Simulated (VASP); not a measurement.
A VASP calculation is set up with these files.

### POSCAR
```
Li2S
1
    0.0000000000     2.8600000000     2.8600000000
    2.8600000000     0.0000000000     2.8600000000
    2.8600000000     2.8600000000     0.0000000000
Li S
2 1
Direct
  0.2500000000   0.2500000000   0.2500000000
  0.7500000000   0.7500000000   0.7500000000
  0.0000000000   0.0000000000   0.0000000000
```

**KPOINTS**
```
Automatic mesh
0
Monkhorst-Pack
6 5 3
0 0 0
```

INCAR:
```
SYSTEM = Li2S
PREC = Accurate
ENCUT = 520
EDIFF = 1E-6
NELM = 100
ALGO = Normal
LREAL = .FALSE.
LASPH = .TRUE.
ISMEAR = 0
SIGMA = 0.05
GGA = PE
LWAVE = .FALSE.
LCHARG = .FALSE.
ISIF = 2
```

POTCAR, in this order: Li_sv S (PBE.64 set). Program: vasp_std.

**Question.** Does this input run properly? What does VASP do?

**Answer.** There is a fault: the mesh has unequal divisions along equivalent axes and breaks the lattice's symmetry. The run ends without an error. Against the sound run, the energy per atom (σ→0) goes up by 0.003 eV/atom; the pressure rises by 0.05 GPa; the band gap rises by 0.28 eV.

**standard output**
```
 POSCAR found type information on POSCAR LiS
 POSCAR found :  2 types and       3 ions
 Reading from existing POTCAR
 Reading from existing POTCAR
 LDA part: xc-table for (Slater+PW92), standard interpolation

 -----------------------------------------------------------------------------
|                                                                             |
|           W    W    AA    RRRRR   N    N  II  N    N   GGGG   !!!           |
|           W    W   A  A   R    R  NN   N  II  NN   N  G    G  !!!           |
|           W    W  A    A  R    R  N N  N  II  N N  N  G       !!!           |
|           W WW W  AAAAAA  RRRRR   N  N N  II  N  N N  G  GGG   !            |
|           WW  WW  A    A  R   R   N   NN  II  N   NN  G    G                |
|           W    W  A    A  R    R  N    N  II  N    N   GGGG   !!!           |
|                                                                             |
|     Your reciprocal lattice and k-lattice belong to different lattice       |
|     classes:                                                                |
|                                                                             |
|        The reciprocal lattice is body-centered cubic,                       |
|        whereas your k-lattice is triclinic.                                 |
|                                                                             |
|     Results are often still useful ...                                      |
|                                                                             |
 -----------------------------------------------------------------------------

 POSCAR, INCAR and KPOINTS ok, starting setup
 WAVECAR not read
 entering main loop
       N       E                     dE             d eps       ncg     rms          rms(c)
DAV:   1     0.403565727640E+02    0.40357E+02   -0.56613E+03   900   0.116E+03
DAV:   2    -0.603573306336E+01   -0.46392E+02   -0.44185E+02  1110   0.200E+02
DAV:   3    -0.119901073500E+02   -0.59544E+01   -0.59375E+01  1648   0.577E+01
DAV:   4    -0.122889330107E+02   -0.29883E+00   -0.29852E+00  1374   0.139E+01
DAV:   5    -0.122945092141E+02   -0.55762E-02   -0.55755E-02  1396   0.178E+00    0.384E+00
DAV:   6    -0.119896846667E+02    0.30482E+00   -0.68037E-01   984   0.375E+00    0.293E+00
DAV:   7    -0.119749592535E+02    0.14725E-01   -0.19491E-01  1278   0.221E+00    0.178E+00
DAV:   8    -0.119863905825E+02   -0.11431E-01   -0.34360E-02  1128   0.130E+00    0.564E-01
DAV:   9    -0.119856747786E+02    0.71580E-03   -0.23970E-03  1284   0.288E-01    0.221E-01
DAV:  10    -0.119863214488E+02   -0.64667E-03   -0.15082E-03  1008   0.241E-01    0.131E-01
DAV:  11    -0.119863109208E+02    0.10528E-04   -0.77937E-05  1348   0.680E-02    0.355E-02
DAV:  12    -0.119863163883E+02   -0.54675E-05   -0.10546E-05  1032   0.244E-02    0.350E-03
DAV:  13    -0.119863160768E+02    0.31148E-06   -0.21691E-06  1302   0.101E-02
   1 F= -.11986316E+02 E0= -.11986316E+02  d E =-.145903E-14
```

File OUTCAR:
```
------------------------ aborting loop because EDIFF is reached ----------------------------------------
  FORCE on cell =-STRESS in cart. coord.  units (eV):
  Direction    XX          YY          ZZ          XY          YZ          ZX
  --------------------------------------------------------------------------------------
  Total       -0.0972299     -0.0972299     -0.0972299     -0.0000000      0.0000000      0.0000000
  in kB       -3.3295253     -3.3295253     -3.3295253     -0.0000000      0.0000000      0.0000000
  external PRESSURE =      -3.3295253 kB  Pullay stress =       0.0000000 kB
  volume of cell :       46.79
      direct lattice vectors                 reciprocal lattice vectors
     0.000000000  2.860000000  2.860000000    -0.174825175  0.174825175  0.174825175
     2.860000000  0.000000000  2.860000000     0.174825175 -0.174825175  0.174825175
     2.860000000  2.860000000  0.000000000     0.174825175  0.174825175 -0.174825175
 POSITION                                       TOTAL-FORCE (eV/Angst)
 -----------------------------------------------------------------------------------
      1.43000      1.43000      1.43000         0.000000      0.000000      0.000000
      4.29000      4.29000      4.29000        -0.000000     -0.000000      0.000000
      0.00000      0.00000      0.00000        -0.000000     -0.000000     -0.000000
 -----------------------------------------------------------------------------------
    total drift:                                0.000000     -0.000000      0.000000
  FREE ENERGIE OF THE ION-ELECTRON SYSTEM (eV)
  ---------------------------------------------------
  free  energy   TOTEN  =       -11.9863160768 eV

  energy  without entropy=      -11.9863160768  energy(sigma->0) =      -11.98631608
```
(Selected blocks of OUTCAR.)

To mend it, correct KPOINTS.
### KPOINTS
```
Automatic mesh
0
Gamma
6 6 6
0 0 0
```
The mended run (PBE GGA, plane waves, VASP's PBE PAW potentials (set 64)) converges, and its OSZICAR ends with
```
   1 F= -.11995583E+02 E0= -.11995583E+02  d E =-.216954E-14
```

The compound is Li2S in the antifluorite structure. The cell was not relaxed at this level.
